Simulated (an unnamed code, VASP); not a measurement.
# Cross-check of BN between VASP and the unnamed code

Wanted: the spread between two codes on one cell, functional and k mesh. The cell is taken from a series of runs on this material, whose earlier steps may have relaxed, scaled, displaced or heated it; both programs get it as it stands.

Calculated with the unnamed code; plane waves, with VASP 6.6.1 beside it; HSE06.

## Step 1: Set-up

Symmetry: F-43m, No. 216, cubic system. The conventional cell has a = 3.605 Å, b = 3.605 Å, c = 3.605 Å, α = 90.00°, β = 90.00°, γ = 90.00°. Nearest to N lie 4 B at 1.56 Å. Nearest to B lie 4 N at 1.56 Å. Farther neighbours and most contacts between anions are not listed.

As a file:

```cif
data_structure
_symmetry_space_group_name_H-M 'P 1'
_symmetry_Int_Tables_number 1
_cell_length_a 2.5492
_cell_length_b 2.5492
_cell_length_c 3.6051
_cell_angle_alpha 90.000
_cell_angle_beta 90.000
_cell_angle_gamma 90.000
_cell_volume 23.43
loop_
_atom_site_label
_atom_site_type_symbol
_atom_site_fract_x
_atom_site_fract_y
_atom_site_fract_z
_atom_site_occupancy
N1 N 0.50000 0.00000 0.75000 1
N2 N 0.00000 0.50000 0.25000 1
B3 B 0.00000 0.00000 0.00000 1
B4 B 0.50000 0.50000 0.50000 1
```

## Step 2: VASP: single point, HSE06

With cell and atoms fixed, the geometry can't cause a difference; cores, projectors, grids and the points listed under the comparison can.

Lines of VASP's logs that name or quote its potential files are left out.

The run reads the wave functions of an earlier VASP run, which isn't shown here.

Contents of INCAR:

```
SYSTEM = BN
PREC = Accurate
ENCUT = 520
EDIFF = 1E-06
NELM = 100
ISMEAR = -1
SIGMA = 0.02
LREAL = .FALSE.
ALGO = Normal
LHFCALC = .TRUE.
AEXX = 0.25
GGA = PE
HFSCREEN = 0.208
LASPH = .TRUE.
NBANDS = 14
PRECFOCK = Fast
LORBIT = 11
LWAVE = .FALSE.
LCHARG = .FALSE.
KPAR = 8
ISIF = 2
```

Contents of POSCAR:

```
BN
1.0
    2.5492240000      0.0000000000      0.0000000000
    0.0000000000      2.5492240000      0.0000000000
    0.0000000000      0.0000000000      3.6051470000
N B
2 2
Direct
    0.5000000000      0.0000000000      0.7500000000
    0.0000000000      0.5000000000      0.2500000000
    0.0000000000      0.0000000000      0.0000000000
    0.5000000000      0.5000000000      0.5000000000
```

Contents of KPOINTS:

```
Automatic mesh
0
Gamma
7 7 5
0 0 0
```

The projector-augmented-wave data sets are N and B (PBE family, release 64).

Command:

```
mpirun -np 8 vasp_std
```

Numbers of over 12 decimals in the logs are rounded to 6 here.

Output:

```text
[banner, memory and clock lines left out]
running    8 mpi-ranks, on    1 nodes
 distrk:  each k-point on    1 cores,    8 groups
 distr:  one band on    1 cores,    1 groups

 POSCAR found type information on POSCAR N B
 POSCAR found :  2 types and       4 ions
|                                                                             |
|           W    W    AA    RRRRR   N    N  II  N    N   GGGG   !!!           |
|           W    W   A  A   R    R  NN   N  II  NN   N  G    G  !!!           |
|           W    W  A    A  R    R  N N  N  II  N N  N  G       !!!           |
|           W WW W  AAAAAA  RRRRR   N  N N  II  N  N N  G  GGG   !            |
|           WW  WW  A    A  R   R   N   NN  II  N   NN  G    G                |
|           W    W  A    A  R    R  N    N  II  N    N   GGGG   !!!           |
|                                                                             |
|     For optimal performance we recommend to set                             |
|       NCORE = 2 up to number-of-cores-per-socket                            |
|     NCORE specifies how many cores store one orbital (NPAR=cpu/NCORE).      |
|     This setting can greatly improve the performance of VASP for DFT.       |
|     The default, NCORE=1 might be grossly inefficient on modern             |
|     multi-core architectures or massively parallel machines. Do your        |
|     Unfortunately you need to use the default for GW and RPA                |
|     calculations (for HF NCORE is supported but not extensively tested      |
|     yet).                                                                   |
|                                                                             |

 LDA part: xc-table for (Slater+PW92), standard interpolation
 found WAVECAR, reading the header
 POSCAR, INCAR and KPOINTS ok, starting setup
 FFT: planning ... GRIDC
 FFT: planning ... GRID_SOFT
 FFT: planning ... GRID
 reading WAVECAR
 the WAVECAR file was read successfully
 initial charge from wavefunction
 entering main loop
       N       E                     dE             d eps       ncg     rms          rms(c)
DAV:   1    -0.406549955782E+02   -0.40655E+02   -0.44423E-01  1002   0.661E+00    0.647E-01
DAV:   2    -0.406568290822E+02   -0.18335E-02   -0.54499E-03  1068   0.644E-01    0.424E-01
DAV:   3    -0.406557114584E+02    0.11176E-02   -0.45243E-04  1062   0.203E-01    0.237E-01
DAV:   4    -0.406554269707E+02    0.28449E-03   -0.20545E-04  1038   0.124E-01    0.133E-01
DAV:   5    -0.406553466196E+02    0.80351E-04   -0.46510E-05  1074   0.618E-02    0.736E-02
DAV:   6    -0.406553223467E+02    0.24273E-04   -0.14202E-05  1038   0.348E-02    0.400E-02
DAV:   7    -0.406553154060E+02    0.69407E-05   -0.41855E-06  1074   0.194E-02    0.217E-02
DAV:   8    -0.406553133765E+02    0.20295E-05   -0.91049E-07   714   0.969E-03    0.122E-02
DAV:   9    -0.406553127746E+02    0.60187E-06   -0.34026E-07   546   0.617E-03
   1 F= -.40655313E+02 E0= -.40655313E+02  d E =-.107430E-11
```

Parts of OUTCAR (step 2):

```text
ion  position               nearest neighbor table
   1  0.500  0.000  0.750-   3 1.56   4 1.56   4 1.56   3 1.56
   2  0.000  0.500  0.250-   3 1.56   4 1.56   3 1.56   4 1.56
   3  0.000  0.000  0.000-   1 1.56   2 1.56   2 1.56   1 1.56
   4  0.500  0.500  0.500-   1 1.56   2 1.56   1 1.56   2 1.56

  LATTYP: Found a simple tetragonal cell.
 ALAT       =     2.5492240000
 C/A-ratio  =     1.4142135018

 Subroutine GETGRP returns: Found  8 space group operations
 (whereof  8 operations were pure point group operations)

The static configuration has the point symmetry D_2d.

 Found     30 irreducible k-points:

   k-points           NKPTS =     30   k-points in BZ     NKDIM =    245   number of bands    NBANDS=     14

   dimension x,y,z NGX =    20 NGY =   20 NGZ =   28
   dimension x,y,z NGXF=    40 NGYF=   40 NGZF=   56

   ENCUT  =  520.0 eV  38.22 Ry    6.18 a.u.   4.74  4.74  6.70*2*pi/ulx,y,z

   NELECT =      16.0000    total number of electrons

 k-points in reciprocal lattice and weights: Automatic mesh
   0.00000000  0.00000000  0.00000000       0.004
   0.14285714  0.00000000  0.00000000       0.016
   0.28571429  0.00000000  0.00000000       0.016
   0.42857143  0.00000000  0.00000000       0.016
   0.14285714  0.14285714  0.00000000       0.016
   0.28571429  0.14285714  0.00000000       0.033
   0.42857143  0.14285714  0.00000000       0.033
   0.28571429  0.28571429  0.00000000       0.016
   0.42857143  0.28571429  0.00000000       0.033
[...]
0.42857143  0.28571429  0.40000000       0.065
   0.42857143  0.42857143  0.40000000       0.033

  exchange ACFDT corr.  =         0.00000000  see jH, gK, PRB 81, 115126

 average (electrostatic) potential at core
       1 -55.2504       2 -55.2504       3 -21.4398       4 -21.4398

 E-fermi :   7.1068

 k-point     1 :       0.0000    0.0000    0.0000
  band No.  band energies     occupation
    ...
      4       1.2890      2.00000
      5       1.2890      2.00000
      6       6.6442      2.00000
      7       6.6442      2.00000
      8       6.6446      2.00000
      9      12.4288      0.00000
     10      17.2378      0.00000
     11      17.2378      0.00000
     12      17.2383      0.00000
     13      17.4256      0.00000
    ...

 k-point     2 :       0.1429    0.0000    0.0000
  band No.  band energies     occupation
    ...
      4      -0.1328      2.00000
      5       1.5934      2.00000
      6       5.1022      2.00000
      7       5.7739      2.00000
      8       6.5057      2.00000
      9      13.6731      0.00000
     10      17.5233      0.00000
     11      17.5412      0.00000
     12      18.1561      0.00000
     13      18.7747      0.00000
    ...

 k-point     3 :       0.2857    0.0000    0.0000
  band No.  band energies     occupation
    ...
      4      -1.7963      2.00000
      5       2.1505      2.00000
      6       2.4537      2.00000
      7       3.7799      2.00000
      8       5.9932      2.00000
      9      15.4598      0.00000
     10      18.4417      0.00000
     11      18.5706      0.00000
     12      19.2682      0.00000
     13      21.7283      0.00000
    ...

  Total       -0.3553695     -0.3553695     -0.3599509      0.0000000      0.0000000      0.0000000
  in kB      -24.3025473    -24.3025473    -24.6158503      0.0000000      0.0000000      0.0000000
  external PRESSURE =     -24.4069817 kB  Pullay stress =       0.0000000 kB

  energy-cutoff  :      520.00
  volume of cell :       23.43
      direct lattice vectors                 reciprocal lattice vectors
     2.549224000  0.000000000  0.000000000     0.392276238  0.000000000  0.000000000
     0.000000000  2.549224000  0.000000000     0.000000000  0.392276238  0.000000000
     0.000000000  0.000000000  3.605147000     0.000000000  0.000000000  0.277381200

 POSITION                                       TOTAL-FORCE (eV/Angst)
 -----------------------------------------------------------------------------------
      1.27461      0.00000      2.70386        -0.000000     -0.000000      0.000000
      0.00000      1.27461      0.90129        -0.000000     -0.000000      0.000000
      0.00000      0.00000      0.00000         0.000000      0.000000     -0.000000
      1.27461      1.27461      1.80257        -0.000000     -0.000000      0.000000
 -----------------------------------------------------------------------------------
    total drift:                                0.000009      0.000004      0.000003

  FREE ENERGIE OF THE ION-ELECTRON SYSTEM (eV)
  ---------------------------------------------------
  free  energy   TOTEN  =       -40.6553127746 eV

  energy  without entropy=      -40.6553127746  energy(sigma->0) =      -40.65531277

 total charge
# of ion       s       p       d       tot
------------------------------------------
    1        1.219   2.782   0.000   4.001
    2        1.219   2.782   0.000   4.001
    3        0.683   1.359   0.000   2.042
    4        0.683   1.359   0.000   2.042
--------------------------------------------------
tot          3.803   8.282   0.000  12.085

[... 3 further parts left out ...]
```

The run ends at a pressure of -2.44 GPa.

(Continued in part 2 of 2.)

[Lines on the potential files, build, host, timing and source positions are cut from VASP's logs without a mark.]

[Logs are printed without paths, hosts, clocks, repeated set-up lines and the standing remarks that a program may print on its own settings, such as how far it seeks lower states.]

[Hosts, paths, dates, database ids (printed as entryN), source tags and the programs' standing remarks are cut or masked in the printed files.]

[VASP runs that did not converge can be left out without a line of their own.]
